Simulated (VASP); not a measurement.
All values below come from r2SCAN meta-GGA, VASP's PBE PAW potentials (set 64) (plane waves; VASP).

The input files of a VASP run:

INCAR:
```
ALGO=Normal
EDIFF=1E-7
ENCUT=480
ISIF=2
ISMEAR=0
LASPH=T
LCHARG=F
LMAXMIX=4
LMIXTAU=T
LREAL=F
LWAVE=F
METAGGA=R2SCAN
NELM=100
PREC=Accurate
SIGMA=0.05
SYSTEM=MgI2
```

### KPOINTS
```
K-points
0
G
  6 6 4
0 0 0
```

POSCAR:
```
MgI2
1
    2.0897831982    -3.6196102415     0.0000000000
    2.0897831982     3.6196102415     0.0000000000
    0.0000000000     0.0000000000     7.1545389860
Mg I
1 2
Direct
  0.0000000000   0.0000000000   0.0000000000
  0.3333330000   0.6666670000   0.2328399465
  0.6666670000   0.3333330000   0.7671600535
```

POTCAR, in this order: Mg I (PBE.64 set). Program: vasp_std.

Output

### OSZICAR
```
       N       E                     dE             d eps       ncg     rms          rms(c)
DAV:   1     0.289626164132E+02    0.28963E+02   -0.58608E+03   576   0.101E+03
DAV:   2    -0.534428339772E+02   -0.82405E+02   -0.77231E+02   876   0.152E+02
DAV:   3    -0.593303951025E+02   -0.58876E+01   -0.58627E+01   736   0.486E+01
DAV:   4    -0.594276426719E+02   -0.97248E-01   -0.97231E-01   700   0.785E+00
DAV:   5    -0.594296469079E+02   -0.20042E-02   -0.20041E-02   752   0.118E+00    0.424E+00
DAV:   6    -0.583613208153E+02    0.10683E+01   -0.51934E-01   596   0.507E+00    0.391E+00
DAV:   7    -0.565709865166E+02    0.17903E+01   -0.50243E-01   584   0.478E+00    0.162E+00
DAV:   8    -0.567655013976E+02   -0.19451E+00   -0.16589E-01   688   0.298E+00    0.394E-01
DAV:   9    -0.568324627814E+02   -0.66961E-01   -0.80565E-02   580   0.339E+00    0.337E-01
DAV:  10    -0.570269411571E+02   -0.19448E+00   -0.89623E-02   580   0.401E+00    0.174E-01
DAV:  11    -0.569012787696E+02    0.12566E+00   -0.41170E-02   592   0.258E+00    0.658E-02
DAV:  12    -0.569349950118E+02   -0.33716E-01   -0.31090E-02   584   0.255E+00    0.698E-02
DAV:  13    -0.569339693936E+02    0.10256E-02   -0.98922E-04   668   0.404E-01    0.525E-02
DAV:  14    -0.569356091481E+02   -0.16398E-02   -0.20250E-03   596   0.607E-01    0.424E-02
DAV:  15    -0.569357278326E+02   -0.11868E-03   -0.12513E-04   616   0.133E-01    0.254E-02
DAV:  16    -0.569358039118E+02   -0.76079E-04   -0.79332E-05   620   0.111E-01    0.230E-02
DAV:  17    -0.569357360591E+02    0.67853E-04   -0.99915E-06   664   0.376E-02    0.175E-02
DAV:  18    -0.569357913477E+02   -0.55289E-04   -0.18002E-05   612   0.517E-02    0.141E-02
DAV:  19    -0.569357759463E+02    0.15401E-04   -0.50484E-06   640   0.254E-02    0.511E-03
DAV:  20    -0.569357868888E+02   -0.10942E-04   -0.37583E-06   608   0.245E-02    0.457E-03
DAV:  21    -0.569357877397E+02   -0.85089E-06   -0.99738E-08   556   0.332E-03    0.503E-03
DAV:  22    -0.569357874130E+02    0.32665E-06   -0.14933E-08   388   0.121E-03    0.516E-03
DAV:  23    -0.569357831706E+02    0.42424E-05   -0.17126E-07   432   0.379E-03    0.555E-03
DAV:  24    -0.569357866288E+02   -0.34582E-05   -0.40171E-06   600   0.158E-02    0.624E-03
DAV:  25    -0.569357860139E+02    0.61493E-06   -0.28489E-07   664   0.476E-03    0.750E-03
DAV:  26    -0.569357859186E+02    0.95225E-07   -0.72309E-09   340   0.101E-03
   1 F= -.56935786E+02 E0= -.56935786E+02  d E =-.344090E-14
```

**OUTCAR**
```
------------------------ aborting loop because EDIFF is reached ----------------------------------------
  FORCE on cell =-STRESS in cart. coord.  units (eV):
  Direction    XX          YY          ZZ          XY          YZ          ZX
  --------------------------------------------------------------------------------------
  Total        0.0177638      0.0177638     -0.0073577      0.0000000      0.0000000      0.0000000
  in kB        0.2629493      0.2629493     -0.1089131      0.0000000      0.0000000      0.0000000
  external PRESSURE =       0.1389952 kB  Pullay stress =       0.0000000 kB
  volume of cell :      108.24
      direct lattice vectors                 reciprocal lattice vectors
     2.089783198 -3.619610242  0.000000000     0.239259269 -0.138136420  0.000000000
     2.089783198  3.619610242  0.000000000     0.239259269  0.138136420  0.000000000
     0.000000000  0.000000000  7.154538986     0.000000000  0.000000000  0.139771410
 POSITION                                       TOTAL-FORCE (eV/Angst)
 -----------------------------------------------------------------------------------
      0.00000      0.00000      0.00000        -0.000000     -0.000000      0.000000
      2.08978      1.20654      1.66586        -0.000000     -0.000000     -0.008845
      2.08978     -1.20654      5.48868         0.000000      0.000000      0.008845
 -----------------------------------------------------------------------------------
    total drift:                                0.000000     -0.000000      0.000000
  FREE ENERGIE OF THE ION-ELECTRON SYSTEM (eV)
  ---------------------------------------------------
  free  energy   TOTEN  =       -56.9357859186 eV

  energy  without entropy=      -56.9357859186  energy(sigma->0) =      -56.93578592
```
(Selected blocks of OUTCAR.)

OUTCAR:
```
 val. band max:        1.4416650698   @ k =   0.0000   0.0000   0.0000

 cond. band min:       5.6520730976   @ k =   0.5000   0.0000   0.2500


 Fermi energy:         1.6939682435

 k-point     1 :       0.0000    0.0000    0.0000
  band No.  band energies     occupation
      1     -10.8048      2.00000
      2     -10.1346      2.00000
      3      -1.8259      2.00000
      4       1.0867      2.00000
      5       1.0867      2.00000
      6       1.3974      2.00000
      7       1.4417      2.00000
      8       1.4417      2.00000
      9       5.9675      0.00000
     10       6.9833      0.00000
     11       8.7862      0.00000
     12       8.7863      0.00000

 k-point     2 :       0.1667   -0.0000    0.0000
  band No.  band energies     occupation
      1     -10.6632      2.00000
      2     -10.0591      2.00000
      3      -1.6483      2.00000
      4       0.1279      2.00000
      5       0.6424      2.00000
      6       0.7888      2.00000
      7       1.3449      2.00000
      8       1.3768      2.00000
      9       6.7616      0.00000
     10       7.5503      0.00000
     11       8.3482      0.00000
     12       9.1948      0.00000

 k-point     3 :       0.3333    0.0000    0.0000
  band No.  band energies     occupation
      1     -10.3274      2.00000
      2      -9.9237      2.00000
      3      -1.5685      2.00000
      4      -1.0270      2.00000
      5      -0.3056      2.00000
      6       0.3569      2.00000
      7       1.0545      2.00000
      8       1.1589      2.00000
      9       6.1615      0.00000
     10       7.6387      0.00000
     11       8.0957      0.00000
     12       9.3092      0.00000

 k-point     4 :       0.5000    0.0000    0.0000
  band No.  band energies     occupation
      1     -10.0961      2.00000
      2      -9.8972      2.00000
      3      -2.0114      2.00000
      4      -1.3084      2.00000
      5      -0.1807      2.00000
      6       0.1786      2.00000
...
```

Unless said otherwise, spin-orbit coupling is left out, though it shifts the bands of the heavy elements here.

The compound is MgI2 in the 1T layered structure. It was relaxed first with PBE, which changed the volume by +6 %; the r2SCAN run above keeps that geometry fixed.
